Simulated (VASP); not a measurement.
# TbSe (Fm-3m) in VASP: single point with PBEsol+U

Aim: the single point of TbSe with PBEsol+U.

Everything below comes from runs of VASP 6.6.1. Logs are shortened: lines on timing, memory, paths and dates and some standing lists are left out, and cuts for length are marked.

### 1 The cell of the first run

Symmetry: Fm-3m, No. 225, cubic system. Conventional cell: a = 5.741 Å, b = 5.741 Å, c = 5.741 Å, α = 90.00°, β = 90.00°, γ = 90.00°. Within 3.8 Å of Tb (site symmetry m-3m) lie 6 Se at 2.87 Å. Se (site symmetry m-3m) has 6 Tb at 2.87 Å within 3.8 Å.

### 2 Single point, PBEsol+U, collinear spin, ferromagnetic start

Input file INCAR:

```
SYSTEM = TbSe
  PREC = Accurate
  ENCUT = 600
  EDIFF = 1E-6
  ISMEAR = 0
  SIGMA = 0.05
  LREAL = .False.
  LASPH = .True.
  NELM = 200
  ALGO = Normal
  ISIF = 2
  LWAVE = .False.
  LCHARG = .False.
  ISPIN = 2
  MAGMOM = 6.83 0
  LORBIT = 11
  NUPDOWN = 6.6
  LMAXMIX = 6
  LDAU = .True.
  LDAUTYPE = 1
  LDAUL = 3 -1
  LDAUU = 7 0
  LDAUJ = 0.7 0
  LDAUPRINT = 1
  GGA = PS
  NBANDS = 24
  GGA_COMPAT = .False.
```

Input file KPOINTS:

```
regular mesh
0
Gamma
  6 6 6
  0 0 0
```

Input file POSCAR:

```
TbSe
1.0
    0.0000000000      2.8705016000      2.8705016000
    2.8705016000      0.0000000000      2.8705016000
    2.8705016000      2.8705016000      0.0000000000
Tb Se
1 1
Direct
    0.5000000000      0.5000000000      0.5000000000
    0.0000000000      0.0000000000      0.0000000000
```

Potentials or basis: VASP PAW PBE potentials, release 64 (Tb, Se).

The run is started by

```console
> cat potpaw_PBE.64/Tb/POTCAR potpaw_PBE.64/Se/POTCAR > POTCAR
> mpirun -np 1 vasp_std > vasp.out
```

OUTCAR:

```text
SYSTEM = TbSe
   PREC = Accurate
   ENCUT = 600
   EDIFF = 1E-6
   ISMEAR = 0
   LREAL = .False.
   LASPH = .True.
   NELM = 200
   ISIF = 2
   ISPIN = 2
   LORBIT = 11
   NUPDOWN = 6.6
   GGA = PS

 ion  position               nearest neighbor table
   1  0.500  0.500  0.500-   2 2.87   2 2.87   2 2.87   2 2.87   2 2.87   2 2.87
   2  0.000  0.000  0.000-   1 2.87   1 2.87   1 2.87   1 2.87   1 2.87   1 2.87

  LATTYP: Found a face centered cubic cell.
 ALAT       =     5.7410032000

  Lattice vectors:

 A1 = (   0.0000000000,   2.8705016000,   2.8705016000)
 A2 = (   2.8705016000,   0.0000000000,   2.8705016000)
 A3 = (   2.8705016000,   2.8705016000,   0.0000000000)

Analysis of symmetry for initial positions (statically):
=====================================================================
 Subroutine PRICEL returns:
 Original cell was already a primitive cell.

 Routine SETGRP: Setting up the symmetry group for a
 face centered cubic supercell.

 Subroutine GETGRP returns: Found 48 space group operations
 (whereof 48 operations were pure point group operations)
 out of a pool of 48 trial point group operations.

The static configuration has the point symmetry O_h .

Analysis of symmetry for dynamics (positions and initial velocities):
=====================================================================
 Subroutine PRICEL returns:
 Original cell was already a primitive cell.

 Routine SETGRP: Setting up the symmetry group for a
 face centered cubic supercell.

 Subroutine GETGRP returns: Found 48 space group operations
 (whereof 48 operations were pure point group operations)
 out of a pool of 48 trial point group operations.

The dynamic configuration has the point symmetry O_h .

Analysis of structural, dynamic, and magnetic symmetry:
=====================================================================
 Subroutine PRICEL returns:
 Original cell was already a primitive cell.

 Routine SETGRP: Setting up the symmetry group for a
 face centered cubic supercell.

 Subroutine GETGRP returns: Found 48 space group operations
 (whereof 48 operations were pure point group operations)
 out of a pool of 48 trial point group operations.

The overall configuration has the point symmetry O_h .

 Subroutine INISYM returns: Found 48 space group operations
 (whereof 48 operations are pure point group operations),
 and found     1 'primitive' translations

----------------------------------------------------------------------------------------

                                     Primitive cell

  volume of cell :      47.3046

  direct lattice vectors                    reciprocal lattice vectors
     0.000000000  2.870501600  2.870501600    -0.174185585  0.174185585  0.174185585
     2.870501600  0.000000000  2.870501600     0.174185585 -0.174185585  0.174185585
     2.870501600  2.870501600  0.000000000     0.174185585  0.174185585 -0.174185585

  length of vectors
     4.059502294  4.059502294  4.059502294     0.301698283  0.301698283  0.301698283

  position of ions in fractional coordinates (direct lattice)
     0.500000000  0.500000000  0.500000000
     0.000000000  0.000000000  0.000000000

  ion indices of the primitive-cell ions
   primitive index   ion index
                 1           1
                 2           2

----------------------------------------------------------------------------------------

 KPOINTS: regular mesh

Automatic generation of k-mesh.
 Grid dimensions read from file:
[... 63 lines left out ...]
   ISYM   =      2    0-nonsym 1-usesym 2-fastsym
   POTIM  = 0.5000    time-step for ionic-motion
   TEBEG  =    0.0;   TEEND  =   0.0 temperature during run
   PSTRESS=    0.0 pullay stress
   NELECT =      25.0000    total number of electrons
   NUPDOWN=       6.6000    fix difference up-down
   EMIN   =  10.00;   EMAX   =-10.00  energy-range for DOS
   EFERMI =   0.00;   METHOD = LEGACY
   ISMEAR =     0;   SIGMA  =   0.05  broadening in eV -4-tet -1-fermi 0-gaus
   EFERMI_NEDOS =   21; number of points for ismear=-14 and -15
   IALGO  =     38    algorithm
   IMIX   =      4    mixing-type and parameters
     AMIX     =   0.40;   BMIX     =  1.00
     AMIX_MAG =   1.60;   BMIX_MAG =  1.00
  volume/ion in A,a.u.               =      23.65       159.61
  Fermi-wavevector in a.u.,A,eV,Ry     =   1.323591  2.501224 23.835943  1.751892
  Thomas-Fermi vector in A             =   2.453188
   LORBIT       =     11    0 simple, 1 ext, 2 COOP (PROOUT), +10 PAW based schemes
 LDA+U is selected, type is set to LDAUTYPE =  1
   angular momentum for each species LDAUL =     3   -1
   U (eV)           for each species LDAUU =   7.0  0.0
   J (eV)           for each species LDAUJ =   0.7  0.0
   GGA     = PS    functional components
   LHFCALC =     F    Hartree Fock is set to
   AEXX    =    0.0000 exact exchange contribution
   IVDW    =     0    specifies the selected vdW correction
   LEPSILON=     F    determine dielectric tensor
   LRPA    =     F    only Hartree local field effects (RPA)
 spin polarized calculation
 Gauss-broadening in eV      SIGMA  =   0.05
  energy-cutoff  :      600.00
  volume of cell :       47.30
 maximum number of plane-waves:      1596
   NGX = 17   NGY = 17   NGZ = 17

atom =   1  type =  1  l = 3

 onsite density matrix

spin component  1

  0.9930  0.0000  0.0003  0.0000 -0.0000  0.0000  0.0000
  0.0000  0.9923 -0.0000 -0.0000 -0.0000 -0.0000 -0.0000
  0.0003 -0.0000  0.9929  0.0000 -0.0000  0.0000 -0.0000
  0.0000 -0.0000  0.0000  0.9933  0.0000  0.0000  0.0000
 -0.0000 -0.0000 -0.0000  0.0000  0.9929  0.0000 -0.0003
  0.0000 -0.0000  0.0000  0.0000  0.0000  0.9927  0.0000
  0.0000 -0.0000 -0.0000  0.0000 -0.0003  0.0000  0.9930

spin component  2

  0.2054 -0.0000  0.1574  0.0000 -0.0000  0.0000  0.0000
 -0.0000  0.0030  0.0000  0.0000  0.0000  0.0000  0.0000
  0.1574  0.0000  0.1241  0.0000 -0.0000 -0.0000  0.0000
  0.0000  0.0000  0.0000  0.3273 -0.0000 -0.0000 -0.0000
 -0.0000  0.0000 -0.0000 -0.0000  0.1241 -0.0000 -0.1574
  0.0000  0.0000 -0.0000 -0.0000 -0.0000  0.0022  0.0000
  0.0000  0.0000  0.0000 -0.0000 -0.1574  0.0000  0.2054

 occupancies and eigenvectors

  o =  0.0022  v =  0.0000  0.0000  0.0000  0.0000  0.0000  0.0000  0.0000  0.0000 -0.0000  0.0000  0.0000 -0.7906 -0.0011 -0.6124      0.0000  0.0000  0.0000  0.0000  0.0000  0.0000  0.0000  0.0000  0.0000  0.0000  0.0000  0.0000  0.0000  0.0000
  o =  0.0022  v =  0.0000  0.0000  0.0000  0.0000  0.0000  0.0000  0.0000  0.6124  0.0000 -0.7906 -0.0000  0.0000 -0.0000 -0.0000      0.0000  0.0000  0.0000  0.0000  0.0000  0.0000  0.0000  0.0000  0.0000  0.0000  0.0000  0.0000  0.0000  0.0000
  o =  0.0022  v =  0.0000  0.0000  0.0000  0.0000  0.0000  0.0000  0.0000  0.0000  0.0000  0.0000  0.0000 -0.0008  1.0000 -0.0007      0.0000  0.0000  0.0000  0.0000  0.0000  0.0000  0.0000  0.0000  0.0000  0.0000  0.0000  0.0000  0.0000  0.0000
  o =  0.0030  v =  0.0000  0.0000  0.0000  0.0000  0.0000  0.0000  0.0000  0.0000  1.0000  0.0000 -0.0000 -0.0000 -0.0000 -0.0000      0.0000  0.0000  0.0000  0.0000  0.0000  0.0000  0.0000  0.0000  0.0000  0.0000  0.0000  0.0000  0.0000  0.0000
  o =  0.3273  v =  0.0000  0.0000  0.0000  0.0000  0.0000  0.0000  0.0000  0.0000  0.0000 -0.0000 -0.0037  0.6124 -0.0000 -0.7906      0.0000  0.0000  0.0000  0.0000  0.0000  0.0000  0.0000  0.0000  0.0000  0.0000  0.0000  0.0000  0.0000  0.0000
  o =  0.3273  v =  0.0000  0.0000  0.0000  0.0000  0.0000  0.0000  0.0000 -0.7906  0.0000 -0.6124 -0.0000  0.0000 -0.0000 -0.0000      0.0000  0.0000  0.0000  0.0000  0.0000  0.0000  0.0000  0.0000  0.0000  0.0000  0.0000  0.0000  0.0000  0.0000
  o =  0.3273  v =  0.0000  0.0000  0.0000  0.0000  0.0000  0.0000  0.0000  0.0000  0.0000  0.0000 -1.0000 -0.0023  0.0000  0.0030      0.0000  0.0000  0.0000  0.0000  0.0000  0.0000  0.0000  0.0000  0.0000  0.0000  0.0000  0.0000  0.0000  0.0000
  o =  0.9923  v =  0.0000  1.0000 -0.0000  0.0000  0.0000 -0.0000  0.0000  0.0000  0.0000  0.0000  0.0000  0.0000  0.0000  0.0000      0.0000  0.0000  0.0000  0.0000  0.0000  0.0000  0.0000  0.0000  0.0000  0.0000  0.0000  0.0000  0.0000  0.0000
  o =  0.9927  v = -0.6124  0.0000  0.7906  0.0000 -0.0000  0.0000  0.0000  0.0000  0.0000  0.0000  0.0000  0.0000  0.0000  0.0000      0.0000  0.0000  0.0000  0.0000  0.0000  0.0000  0.0000  0.0000  0.0000  0.0000  0.0000  0.0000  0.0000  0.0000
  o =  0.9927  v =  0.0000  0.0000 -0.0000 -0.0000 -0.7839 -0.1301 -0.6072  0.0000  0.0000  0.0000  0.0000  0.0000  0.0000  0.0000      0.0000  0.0000  0.0000  0.0000  0.0000  0.0000  0.0000  0.0000  0.0000  0.0000  0.0000  0.0000  0.0000  0.0000
  o =  0.9927  v =  0.0000 -0.0000  0.0000 -0.0000  0.1028 -0.9915  0.0797  0.0000  0.0000  0.0000  0.0000  0.0000  0.0000  0.0000      0.0000  0.0000  0.0000  0.0000  0.0000  0.0000  0.0000  0.0000  0.0000  0.0000  0.0000  0.0000  0.0000  0.0000
  o =  0.9933  v = -0.7906 -0.0000 -0.6124 -0.0000  0.0000 -0.0000 -0.0000  0.0000  0.0000  0.0000  0.0000  0.0000  0.0000  0.0000      0.0000  0.0000  0.0000  0.0000  0.0000  0.0000  0.0000  0.0000  0.0000  0.0000  0.0000  0.0000  0.0000  0.0000
  o =  0.9933  v =  0.0000  0.0000  0.0000 -0.0061  0.6124 -0.0000 -0.7906  0.0000  0.0000  0.0000  0.0000  0.0000  0.0000  0.0000      0.0000  0.0000  0.0000  0.0000  0.0000  0.0000  0.0000  0.0000  0.0000  0.0000  0.0000  0.0000  0.0000  0.0000
  o =  0.9933  v =  0.0000 -0.0000 -0.0000  1.0000  0.0037 -0.0000 -0.0048  0.0000  0.0000  0.0000  0.0000  0.0000  0.0000  0.0000      0.0000  0.0000  0.0000  0.0000  0.0000  0.0000  0.0000  0.0000  0.0000  0.0000  0.0000  0.0000  0.0000  0.0000

 number of electron      25.0000009 magnetization       6.6000087

 Free energy of the ion-electron system (eV)
  ---------------------------------------------------
  ext. energy  EPLUGINS =         0.00000000
  ---------------------------------------------------
  free energy    TOTEN  =       -14.67587879 eV

  energy without entropy =      -14.66001336  energy(sigma->0) =      -14.66794608

 E-fermi :   4.8782     XC(G=0): -10.7663

 val. band max:        5.8697329867   @ k =   0.5000   0.1667   0.0000
 cond. band min:       4.8838700878   @ k =   0.5000   0.3333   0.0000
 fundamental gap:     -0.9858628989
 Fermi energy:         5.9174130543

 spin component 1

 k-point     1 :       0.0000    0.0000    0.0000
  band No.  band energies     occupation
      1     -42.2127      1.00000
      2     -18.6371      1.00000
      3     -18.6371      1.00000
      4     -18.6371      1.00000
      5      -9.5771      1.00000
      6      -4.1892      1.00000
[... 421 lines left out ...]
     23      14.4255      0.00000
     24      15.1718      0.00000
 Fermi energy:         4.8781682753

 spin component 2

 k-point     1 :       0.0000    0.0000    0.0000
  band No.  band energies     occupation
      1     -39.4550      1.00000
      2     -16.5918      1.00000
      3     -16.5918      1.00000
      4     -16.5918      1.00000
      5      -9.4668      1.00000
      6       2.4261      1.00000
[... 421 lines left out ...]
     23      15.3744      0.00000
     24      15.9142      0.00000

------------------------ aborting loop because EDIFF is reached ----------------------------------------

  FORCE on cell =-STRESS in cart. coord.  units (eV):
  Direction    XX          YY          ZZ          XY          YZ          ZX
  --------------------------------------------------------------------------------------
  -------------------------------------------------------------------------------------
  Total       -0.4791980     -0.4791980     -0.4791980     -0.0000000      0.0000000     -0.0000000
  in kB      -16.2301375    -16.2301375    -16.2301375     -0.0000000      0.0000000     -0.0000000
  external PRESSURE =     -16.2301375 kB  Pullay stress =       0.0000000 kB

 VOLUME and BASIS-vectors are now :
 -----------------------------------------------------------------------------
  energy-cutoff  :      600.00
  volume of cell :       47.30
      direct lattice vectors                 reciprocal lattice vectors
     0.000000000  2.870501600  2.870501600    -0.174185585  0.174185585  0.174185585
     2.870501600  0.000000000  2.870501600     0.174185585 -0.174185585  0.174185585
     2.870501600  2.870501600  0.000000000     0.174185585  0.174185585 -0.174185585

 POSITION                                       TOTAL-FORCE (eV/Angst)
 -----------------------------------------------------------------------------------
      2.87050      2.87050      2.87050         0.000000      0.000000     -0.000000
      0.00000      0.00000      0.00000        -0.000000     -0.000000      0.000000
 -----------------------------------------------------------------------------------
    total drift:                               -0.000000     -0.000000      0.000000

  FREE ENERGIE OF THE ION-ELECTRON SYSTEM (eV)
  ---------------------------------------------------
  free  energy   TOTEN  =       -14.6758787871 eV

  energy  without entropy=      -14.6600133634  energy(sigma->0) =      -14.66794608

 total charge

# of ion       s       p       d       f       tot
--------------------------------------------------
    1        2.023   5.616   0.652   7.935  16.226
    2        1.432   2.461   0.047   0.000   3.940
--------------------------------------------------
tot          3.455   8.077   0.699   7.935  20.166

 magnetization (x)

# of ion       s       p       d       f       tot
--------------------------------------------------
    1       -0.001  -0.056   0.230   5.956   6.129
    2       -0.002  -0.015   0.018   0.000   0.000
--------------------------------------------------
tot         -0.003  -0.071   0.248   5.956   6.129
```

It took 78 s on 1 thread of Intel Xeon 8481C, shared host; peak memory 0.23 GiB.

Results:

```yaml
Free_energy: -14.6759 eV
Pressure: -1.6 GPa
Net_moment: 6.60 μB per cell
Site_moments: Tb +6.13; Se +0.00 μB
Valence_electrons_inside_the_program's_atomic_spheres: Tb 16.23; Se 3.94
```

Eigenvalues of the final occupation matrices:
```csv
site,spin,trace,eigenvalues
site 1 f,1,6.95,0.99 0.99 0.99 0.99 0.99 0.99 0.99
site 1 f,2,0.99,0.00 0.00 0.00 0.00 0.33 0.33 0.33
```

Caveat: the magnetic or orbital state may not be the lowest; the PAW data sets were made with another functional, which shifts forces and pressure a little; spin-orbit coupling is left out, which moves the levels of the heavy elements; the total moment is fixed, so each spin has its own Fermi level and the state may be an excited one. The state reached can hang on the start; a lower one may exist.
